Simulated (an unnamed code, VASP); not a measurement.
**Ta (generalised stacking fault on (110) of Ta): VASP beside the unnamed code**

Aim: how closely do two programs agree when they are given the same cell, functional and k mesh? The cell is taken from a series of runs on this material, whose earlier steps may have relaxed, scaled, displaced or heated it; both programs get it as it stands.

Program: the unnamed code. Level of theory: plane waves, with VASP 6.6.1 beside it; r2SCAN. Results are calculated unless marked as measured.

## 1. Starting point

The cell holds 12 atoms: 12 Ta. Its edges and angles: a = 2.875 Å, b = 2.875 Å, c = 28.273 Å, α = 91.6°, β = 85.1°, γ = 109.5°. It derives from Ta. 48 atoms of Ta, stacked on (1 1 0); one fault a cell: the periodic image above is shifted rigidly by 2.396 A along the in-plane vector of length 2.875 A (1/2<111>); atoms relaxed along the normal alone with the MACE-MP-0b2 potential. Lattice constants are starting values near those of PBE. Folded to one surface cell (a quarter of the atoms). The structure's axis is c.

Coordinates:

```
Ta
1.0
     2.87520    0.00000    0.00000
    -0.95840    2.71077    0.00000
     2.39600    0.00000   28.17113
Ta
12
Direct
  0.85140 0.00000 0.17834
  0.28230 0.50000 0.26125
  0.71305 0.00000 0.34432
  0.14362 0.50000 0.42767
  0.57423 0.00000 0.51093
  0.00485 0.50000 0.59418
  0.43545 0.00000 0.67746
  0.86607 0.50000 0.76071
  0.29668 0.00000 0.84397
  0.72725 0.50000 0.92732
  0.15800 0.00000 0.01039
  0.58890 0.50000 0.09330
```

## 2. VASP: single point, r2SCAN

A single point takes one fixed geometry, so differences don't come from the geometry; what else differs is listed under the comparison.

Lines of VASP's logs that name or quote its potential files are left out.

INCAR reads:

```
SYSTEM = Ta
PREC = Accurate
ENCUT = 440
EDIFF = 1E-06
NELM = 120
ISMEAR = -1
SIGMA = 0.1
LREAL = .FALSE.
ALGO = Normal
METAGGA = R2SCAN
LASPH = .TRUE.
NBANDS = 81
LORBIT = 11
LWAVE = .FALSE.
LCHARG = .FALSE.
ISIF = 2
GGA_COMPAT = .FALSE.
LMIXTAU = .TRUE.
KPAR = 2
```

POSCAR reads:

```
Ta
1.0
    2.8752000000      0.0000000000      0.0000000000
   -0.9584000000      2.7107700000      0.0000000000
    2.3960000000      0.0000000000     28.1711300000
Ta
12
Direct
    0.8514000000      0.0000000000      0.1783400000
    0.2823000000      0.5000000000      0.2612500000
    0.7130500000      0.0000000000      0.3443200000
    0.1436200000      0.5000000000      0.4276700000
    0.5742300000      0.0000000000      0.5109300000
    0.0048550000      0.5000000000      0.5941800000
    0.4354450000      0.0000000000      0.6774600000
    0.8660700000      0.5000000000      0.7607100000
    0.2966800000      0.0000000000      0.8439700000
    0.7272500000      0.5000000000      0.9273200000
    0.1580000000      0.0000000000      0.0103900000
    0.5889000000      0.5000000000      0.0933000000
```

KPOINTS reads:

```
Automatic mesh
0
Gamma
10 10 1
0 0 0
```

PAW data sets: Ta_pv (PBE family, release 64).

On the command line:

```sh
$ mpirun -np 2 vasp_std
```

Numbers of over 12 decimals in the logs are rounded to 6 here.

What it wrote:

```text
[banner, memory and clock lines left out]
running    2 mpi-ranks, on    1 nodes
 distrk:  each k-point on    1 cores,    2 groups
 distr:  one band on    1 cores,    1 groups

 POSCAR found type information on POSCAR Ta
 POSCAR found :  1 types and      12 ions
|                                                                             |
|               ----> ADVICE to this user running VASP <----                  |
|                                                                             |
|     You enforced a specific xc type in the INCAR file but a different       |
|     [... a line on the potential file left out ...]
|     I HOPE YOU KNOW WHAT YOU ARE DOING!                                     |
|                                                                             |

 LDA part: xc-table for (None), standard interpolation
 POSCAR, INCAR and KPOINTS ok, starting setup
 FFT: planning ... GRIDC
 FFT: planning ... GRID_SOFT
 FFT: planning ... GRID
 WAVECAR not read
 entering main loop
       N       E                     dE             d eps       ncg     rms          rms(c)
DAV:   1     0.911604547520E+03    0.91160E+03   -0.67709E+04  8432   0.156E+03
DAV:   2    -0.546191172699E+03   -0.14578E+04   -0.14176E+04  8947   0.501E+02
DAV:   3    -0.620642474289E+03   -0.74451E+02   -0.69953E+02 10519   0.977E+01
DAV:   4    -0.623036667627E+03   -0.23942E+01   -0.23311E+01  9992   0.153E+01
DAV:   5    -0.623128638301E+03   -0.91971E-01   -0.91516E-01 10840   0.242E+00    0.484E+01
DAV:   6    -0.606840210845E+03    0.16288E+02   -0.18393E+01 10056   0.228E+01    0.246E+01
DAV:   7    -0.110322376264E+04   -0.49638E+03   -0.40440E+03 13358   0.167E+02    0.298E+02
DAV:   8    -0.997025097356E+03    0.10620E+03   -0.43955E+02 10081   0.504E+01    0.579E+01
DAV:   9    -0.595465170572E+03    0.40156E+03   -0.57547E+02 11950   0.349E+01    0.467E+01
DAV:  10    -0.601590994145E+03   -0.61258E+01   -0.22991E+02 10719   0.253E+01    0.147E+01
DAV:  11    -0.598185593566E+03    0.34054E+01   -0.54419E+01 10952   0.136E+01    0.547E+00
DAV:  12    -0.596526431030E+03    0.16592E+01   -0.14004E+01 10656   0.983E+00    0.202E+00
DAV:  13    -0.594966179371E+03    0.15603E+01   -0.14204E+00 10263   0.488E+00    0.145E+00
DAV:  14    -0.593853075069E+03    0.11131E+01   -0.29688E-01 10824   0.263E+00    0.105E+00
[...]
DAV:  48    -0.583092203821E+03    0.45964E-04   -0.14228E-05  8860   0.176E-02    0.705E-02
DAV:  49    -0.583092240880E+03   -0.37058E-04   -0.64432E-05  8736   0.349E-02    0.604E-02
DAV:  50    -0.583092238885E+03    0.19949E-05   -0.97834E-07  5500   0.500E-03    0.569E-02
DAV:  51    -0.583092289637E+03   -0.50752E-04   -0.22273E-04  9149   0.621E-02    0.484E-02
DAV:  52    -0.583092258113E+03    0.31524E-04   -0.59077E-05  8902   0.295E-02    0.272E-02
DAV:  53    -0.583092242327E+03    0.15786E-04   -0.47460E-05  8720   0.305E-02    0.200E-02
DAV:  54    -0.583092251033E+03   -0.87066E-05   -0.11754E-05  8727   0.150E-02    0.133E-02
DAV:  55    -0.583092250371E+03    0.66271E-06   -0.19442E-06  5703   0.488E-03
   1 F= -.58309225E+03 E0= -.58286823E+03  d E =-.448039E+00
```

From OUTCAR (step 2):

```text
ion  position               nearest neighbor table
   1  0.851  0.000  0.178-  12 2.79   2 2.87   2 2.87  12 3.11  12 3.11   2 3.31   2 3.31
   2  0.282  0.500  0.261-   1 2.87   1 2.87   3 2.87   3 2.87   1 3.31   1 3.31   3 3.31   3 3.31

  LATTYP: Found a triclinic cell.
 ALAT       =     4.6951850819
 B/A-ratio  =     0.6123731189
 C/A-ratio  =     6.0008721461
 COS(alpha) =     0.0056692772
 COS(beta)  =     0.0138868517
 COS(gamma) =     0.8164967631

 Subroutine GETGRP returns: Found  2 space group operations
 (whereof  1 operations were pure point group operations)

The static configuration has the point symmetry C_1 .
 The point group associated with its full space group is S_2 .

 Found     52 irreducible k-points:

   k-points           NKPTS =     52   k-points in BZ     NKDIM =     52   number of bands    NBANDS=     81

   dimension x,y,z NGX =    20 NGY =   20 NGZ =  196
   dimension x,y,z NGXF=    40 NGYF=   40 NGZF=  392

   ENCUT  =  440.0 eV  32.34 Ry    5.69 a.u.   4.92  4.92 48.36*2*pi/ulx,y,z

   NELECT =     132.0000    total number of electrons

 k-points in reciprocal lattice and weights: Automatic mesh
   0.00000000  0.00000000  0.00000000       0.010
   0.10000000  0.00000000  0.00000000       0.020
   0.20000000  0.00000000  0.00000000       0.020
   0.30000000 -0.00000000 -0.00000000       0.020
   0.40000000  0.00000000  0.00000000       0.020
   0.50000000 -0.00000000  0.00000000       0.010
   0.00000000  0.10000000  0.00000000       0.020
   0.10000000  0.10000000  0.00000000       0.020
   0.20000000  0.10000000  0.00000000       0.020
[...]
0.40000000  0.50000000  0.00000000       0.020
   0.50000000  0.50000000  0.00000000       0.010

 average (electrostatic) potential at core
       1 -42.3955       2 -42.3230       3 -42.3087       4 -42.3161       5 -42.3124
       6 -42.3123       7 -42.3123       8 -42.3124       9 -42.3161      10 -42.3087
      11 -42.3230      12 -42.3955

 E-fermi :   5.2210

 k-point     1 :       0.0000    0.0000    0.0000
  band No.  band energies     occupation
    ...
     56       4.9663      1.85470
     57       5.1499      1.34095
     58       5.1553      1.31701
     59       5.1894      1.15682
     60       5.2344      0.93322
     61       5.3468      0.44271
     62       5.5500      0.07184
     63       5.6556      0.02558
     64       5.7430      0.01076
     65       5.8531      0.00359
    ...

 k-point     2 :       0.1000    0.0000    0.0000
  band No.  band energies     occupation
    ...
     58       4.8879      1.93096
     59       4.9263      1.90019
     60       5.1289      1.43059
     61       5.2659      0.77920
     62       5.3288      0.50783
     63       5.4210      0.23836
     64       5.4608      0.16667
     65       5.6286      0.03339
     66       5.6508      0.02682
     67       5.6805      0.02000
    ...

 k-point     3 :       0.2000    0.0000    0.0000
  band No.  band energies     occupation
    ...
     64       4.9665      1.85445
     65       5.0932      1.56399
     66       5.1228      1.45482
     67       5.2024      1.09288
     68       5.2604      0.80524
     69       5.3720      0.36195
     70       5.4151      0.25112
     71       5.4796      0.14007
     72       5.7191      0.01363
     73       7.3656      0.00000
    ...

  Total       -2.1375171     -1.3474112     -1.8533327     -0.4428403      0.0964985      0.7212676
  in kB      -15.5975066     -9.8320876    -13.5238076     -3.2314149      0.7041513      5.2631046
  external PRESSURE =     -12.9844672 kB  Pullay stress =       0.0000000 kB

  energy-cutoff  :      440.00
  volume of cell :      219.57
      direct lattice vectors                 reciprocal lattice vectors
     2.875200000  0.000000000  0.000000000     0.347801892  0.122966291 -0.029581111
    -0.958400000  2.710770000  0.000000000     0.000000000  0.368898874  0.000000000
     2.396000000  0.000000000 28.171130000     0.000000000  0.000000000  0.035497334

 POSITION                                       TOTAL-FORCE (eV/Angst)
 -----------------------------------------------------------------------------------
      2.87525      0.00000      5.02404         0.452682      0.237702     -0.002645
      0.95842      1.35539      7.35971        -0.090784     -0.097483      0.001223
      2.87515      0.00000      9.69988         0.010548      0.027670     -0.002329
      0.95843      1.35539     12.04795         0.015960     -0.010076      0.000330
      2.87521      0.00000     14.39348        -0.004586     -0.001246     -0.000156
      0.95841      1.35539     16.73872         0.003394      0.002762      0.001485
      2.87519      0.00000     19.08481        -0.003394     -0.002762     -0.001485
      3.83359      1.35539     21.43006         0.004586      0.001246      0.000156
      2.87517      0.00000     23.77559        -0.015960      0.010076     -0.000330
      3.83365      1.35539     26.12365        -0.010548     -0.027670      0.002329
      0.47918      0.00000      0.29270         0.090784      0.097483     -0.001223
      1.43755      1.35539      2.62837        -0.452682     -0.237702      0.002645
 -----------------------------------------------------------------------------------
    total drift:                               -0.000013     -0.000007      0.000013

  FREE ENERGIE OF THE ION-ELECTRON SYSTEM (eV)
  ---------------------------------------------------
  free  energy   TOTEN  =      -583.0922503708 eV

  energy  without entropy=     -582.6442113101  energy(sigma->0) =     -582.86823084

 total charge
# of ion       s       p       d       tot
------------------------------------------
    1        0.381   6.177   2.356   8.914
    2        0.380   6.182   2.359   8.921
    3        0.379   6.181   2.356   8.916
    4        0.379   6.181   2.353   8.914
    5        0.379   6.182   2.354   8.915
    6        0.379   6.182   2.353   8.914
    7        0.379   6.182   2.353   8.914
    8        0.379   6.182   2.354   8.915
    9        0.379   6.181   2.353   8.914
   10        0.379   6.181   2.356   8.916
   11        0.380   6.182   2.359   8.921
   12        0.381   6.177   2.356   8.914
--------------------------------------------------
tot          4.554  74.170  28.263 106.987

[... 3 further parts left out ...]
```

The run ends at a pressure of -1.30 GPa, with forces up to 0.51 eV/Å.

## 3. The unnamed code: single point, r2SCAN

The unnamed code runs on its default PAW (the set named soft_2) files.

The same cell, functional, mesh and smearing now go to the unnamed code, which takes its cutoff from its data sets.

input.yaml reads:

```yaml
crystal:
  lattice:
    - [2.8752, 0.0, 0.0]
    - [-0.9584, 2.71077, 0.0]
    - [2.396, 0.0, 28.17113]
  atoms:
    - { symbol: Ta, position: [0.8514, 0.0, 0.17834] }
    - { symbol: Ta, position: [0.2823, 0.5, 0.26125] }
    - { symbol: Ta, position: [0.71305, 0.0, 0.34432] }
    - { symbol: Ta, position: [0.14362, 0.5, 0.42767] }
    - { symbol: Ta, position: [0.57423, 0.0, 0.51093] }
    - { symbol: Ta, position: [0.00486, 0.5, 0.59418] }
    - { symbol: Ta, position: [0.43545, 0.0, 0.67746] }
    - { symbol: Ta, position: [0.86607, 0.5, 0.76071] }
    - { symbol: Ta, position: [0.29668, 0.0, 0.84397] }
    - { symbol: Ta, position: [0.72725, 0.5, 0.92732] }
    - { symbol: Ta, position: [0.158, 0.0, 0.01039] }
    - { symbol: Ta, position: [0.5889, 0.5, 0.0933] }
kpoints:
  mp_grid: { grid: [10, 10, 1] }
hamiltonian:
  xc: r2scan
scf:
  occupations: { method: fermi_dirac, width: 0.1 }
output:
  forces: true
```

On the command line:

```sh
$ dft run input.yaml --threads 6 --pin off --max-ram 102400MiB --backend cuda --events-out ev --progress --plain --runs-dir out
```

What it wrote:

```text
Warning: the atoms were moved onto the symmetric positions of the space group found under crystal.symmetry.tolerance 1.0e-5 (fractional; no operation is sought that the atoms, as they stand in a round, miss by more than twice it, and no atom is moved by as much as it), and the run uses the moved positions. Before a round's move an operation carried an atom to 2.40e-5 Å from where it should land, the largest such dist [...]
Engine: dft, x86_64-unknown-linux-gnu
Pseudopotentials: kind: paw
Pseudopotential: Ta, paw, valence charge 13, recommended cutoff 500 eV (meta_gga), Ta.paw
Functional definition: r2SCAN
  parameter k0 = 0.174
  parameter k1 = 0.065
  parameter a1 = 4.9479
  exchange = r2scan_x(k0 = k0, k1 = k1, a1 = a1)
  correlation = r2scan_c
device memory: the entry about to start is reckoned to put 11.8 GiB on a device that reports 57.0 GiB free
GPU FFT provider: cuFFT
GPU libraries: cuBLAS 13.8.2, cuFFT 12.4.0, cuSOLVER 12.3.4
Crystal: 12 atoms, lattice volume = 219.566 Å³
Basis set: ecut = 500 eV, 5555 PW (Γ), exchange–correlation on 96×96×864 points (64 copies of the dense FFT grid, shifted against one another)
Bands: 94, of which v1, the nominal top of the filled ones, is band 78 counted from 1 (77 counted from 0)
Symmetry: 2 space group operations
Space group: P-1 (ITA 2), of the structure as read, at distance tolerance 6.0e-5 Å
k-points: 52 of 100
Non-local potential: Ta, projectors of the file, l = 0: 3, l = 1: 2, l = 2: 2, l = 3: 1
PAW form: soft (Blöchl's): semilocal exchange-correlation on the pseudo side does not see the compensation charge
PAW frozen core: Ta, regenerated for the run's functional (the file was generated under x = pbe(κ = 0.804, μ = 0.219515), c = pbe(β = 0.066725))
PAW one-centre angular grid: Ta, 590 points (default); XC on 160 Gauss nodes
Initial density: superposition of atomic densities (neutral atoms: chi_scale 0, normalization atom), corrected by the library's trained network
Initial wavefunctions: pseudopotential atomic-orbital guess
GPU buffer pool allocated for 124416 grid points (all kernels)
GPU transforms: local potential and band sums: pruned to the plane-wave sphere, on 24×24×216
Functional: x = r2scan, c = r2scan; τ floored in thin density (d = 2e-4 eV/Å³)
SCF iter   1: F=—  HF=-119331.731694 eV  |F-HF|=—  |Δ(HF+E_count)|=         —  Δρ=6.47e-3  dr2=7.73e-1  dr2_τ=1.83e-1  ethr=1.77e-3  ⟨swp⟩=5.9  Hψ=20058  notcnv=0
preconditioner: auto → Kerker (q_TF=auto, 2.577 Å⁻¹)  [metal: Δε(μ)=0.002 eV  Ē_g=4.424 eV  σ=0.100 eV  W_gap=0.01  n_scr=64 (ndim 8)  ℏωp=19.4 eV  f_vac=0.000  D(μ)=13.27/eV (n_scr^D=146)]
SCF iter   2: F=—  HF=-119331.928187 eV  |F-HF|=—  |Δ(HF+E_count)|=   1.96e-1  Δρ=4.21e-3  dr2=2.31e-2  dr2_τ=4.34e-3  ethr=4.95e-4  ⟨swp⟩=1.2  Hψ=5689  notcnv=0
SCF iter   3: F=—  HF=-119331.939890 eV  |F-HF|=—  |Δ(HF+E_count)|=   1.17e-2  Δρ=1.55e-3  dr2=1.98e-2  dr2_τ=4.88e-4  ethr=1.48e-5  ⟨swp⟩=1.9  Hψ=5711  notcnv=0
SCF iter   4: F=—  HF=-119331.942277 eV  |F-HF|=—  |Δ(HF+E_count)|=   2.39e-3  Δρ=2.15e-4  dr2=4.24e-4  dr2_τ=1.44e-5  ethr=1.27e-5  ⟨swp⟩=1.0  Hψ=4888  notcnv=0
SCF iter   5: F=—  HF=-119331.940642 eV  |F-HF|=—  |Δ(HF+E_count)|=   1.64e-3  Δρ=5.86e-5  dr2=5.52e-5  dr2_τ=1.82e-6  ethr=2.72e-7  ⟨swp⟩=1.2  Hψ=4900  notcnv=0
SCF iter   6: F=—  HF=-119331.941788 eV  |F-HF|=—  |Δ(HF+E_count)|=   1.15e-3  Δρ=1.98e-5  dr2=9.39e-6  dr2_τ=3.09e-7  ethr=3.54e-8  ⟨swp⟩=1.5  Hψ=4973  notcnv=0
SCF iter   7: F=—  HF=-119331.941788 eV  |F-HF|=—  |Δ(HF+E_count)|=   2.24e-7  Δρ=3.59e-6  dr2=2.46e-7  dr2_τ=1.19e-8  ethr=6.02e-9  ⟨swp⟩=1.5  Hψ=4968  notcnv=0
SCF iter   8: F=-119331.941788 eV  HF=-119331.941788 eV  |F-HF|=3.47e-8  |Δ(HF+E_count)|=   4.83e-9  Δρ=1.79e-6  dr2=3.82e-8  dr2_τ=2.00e-9  ethr=6.41e-11  ⟨swp⟩=4.2  Hψ=15069  notcnv=0
SCF 1 converged in 8 iterations: F = -119331.941788 eV  dr2 = 3.82e-8
  greatest PAW one-centre occupation: 0.998 electrons in one spin orbital (limit 2), on the Ta atom at site 11 (counted from 0), in its partial waves of l = 0
SCF converged after 8 iterations
Free energy (F): -119331.941788 eV
Harris-Foulkes:  -119331.941788 eV  (|F-HF|=3.47e-8)
Internal energy: -119331.493825 eV  (E = F + TS)
E sigma→0 (E₀):  -119331.717806 eV
Entropy (-TS):   -0.447963 eV (-37.330 meV/atom)
Fermi energy:    18.175895 eV
--- Per-component energies (eV) ---
  E_band       = -1451.725185
  E_kinetic    = 4397.362894
  E_local      = -6684.308541  (includes V_loc(G=0)·N_el)
  E_nonlocal   = 177.642268
  E_hartree    = 2314.504368
  E_xc         = -2450.761007
  E_vxc        = -2661.442312  (∫ρ·V_xc dr)
  E_paw        = -101074.874199  (= ΣΔE_a)
  E_vpaw       = -1444.316759  (= ΣTr[D̂ρ^β])
  E_aug_tail   = 0.000910  (compensation charges beyond the density's cutoff)
  E_vtau       = 134.327853  (kinetic-family band-sum trace: ∫τ·v_τ [+ j·A + Jᵃ·Aᵃ] dr)
  E_ewald      = -16001.985155
  E_core_change = -9.075363  (= ΣΔE_core)
  E_smearing   = -0.447963  (= −TS)
  E_closure    = 0.000000  (closes the sum)
  Σ components = -119331.941788   (vs F -119331.941788, Δ=0.00e0)
--- Forces (eV/Å), atoms counted from 1 ---
  atom   1  Ta     0.45485377     0.23604044    -0.00253722
  atom   2  Ta    -0.09037401    -0.09762537     0.00134232
  atom   3  Ta     0.01055844     0.02757828    -0.00256143
  atom   4  Ta     0.01588645    -0.00990758     0.00022075
  atom   5  Ta    -0.00458460    -0.00123883    -0.00019950
  atom   6  Ta     0.00330652     0.00276886     0.00156321
  atom   7  Ta    -0.00330652    -0.00276886    -0.00156321
  atom   8  Ta     0.00458460     0.00123883     0.00019950
  atom   9  Ta    -0.01588645     0.00990758    -0.00022075
  atom  10  Ta    -0.01055844    -0.02757828     0.00256143
  atom  11  Ta     0.09037401     0.09762537    -0.00134232
  atom  12  Ta    -0.45485377    -0.23604044     0.00253722
  max |Σ_I F_I| component: 2.78e-17 eV/Å
```

Elapsed: 7.7 s, on 1 × NVIDIA H100 80GB HBM3 with 6 threads of AMD EPYC 7R13 (Zen 3), shared host; peak memory 1 GiB.

In the SCF lines HF is the Harris–Foulkes energy and dr2 the Hartree energy of the density residual, in eV; the loop may stop once dr2 is under the threshold and the program's other checks hold. Hψ counts applications of the Hamiltonian.

## 4. Side by side

Known differences besides the potentials themselves: VASP keeps PBE cores, the unnamed code makes them for the functional; the data sets hold 156 valence electrons in the unnamed code (on its default PAW (the set named soft_2) files) and 132 in VASP; the cutoff is 500 eV in the unnamed code and 440 eV in VASP. Total energies have different zeros and are not compared.

Forces on 7 of the 12 atoms, those with the largest forces and the largest differences (eV/Å; atoms numbered as in POSCAR):

```csv
atom,"unnamed code x, y, z","VASP x, y, z"
Ta1,"0.455, 0.236, -0.003","0.453, 0.238, -0.003"
Ta2,"-0.090, -0.098, 0.001","-0.091, -0.097, 0.001"
Ta3,"0.011, 0.028, -0.003","0.011, 0.028, -0.002"
Ta9,"-0.016, 0.010, 0.000","-0.016, 0.010, 0.000"
Ta10,"-0.011, -0.028, 0.003","-0.011, -0.028, 0.002"
Ta11,"0.090, 0.098, -0.001","0.091, 0.097, -0.001"
Ta12,"-0.455, -0.236, 0.003","-0.453, -0.238, 0.003"
```

The forces differ by 0.7 meV/Å r.m.s., which is 0.5 % of the r.m.s. force of 0.125 eV/Å (both taken over all components).

## 5. Summary of results

```
r.m.s. force difference (single point, r2SCAN) : 0.66 meV/Å
```

What this shows: The r.m.s. force difference is 0.66 meV/Å (single point, r2SCAN), within the 12 meV/Å picked in this series as the mark of a large difference. The data sets hold unlike numbers of valence electrons (156 in the unnamed code and 132 in VASP), so part of the differences may come from the potentials. How closely two codes agree says nothing of how well the functional describes the real material.

[Lines on the potential files, build, host, timing and source positions are cut from VASP's logs without a mark.]

[Logs are printed without paths, hosts, clocks, repeated set-up lines and the standing remarks that a program may print on its own settings, such as how far it seeks lower states.]

[Hosts, paths, dates, database ids (printed as entryN), source tags and the programs' standing remarks are cut or masked in the printed files.]

[VASP runs that did not converge can be left out without a line of their own.]
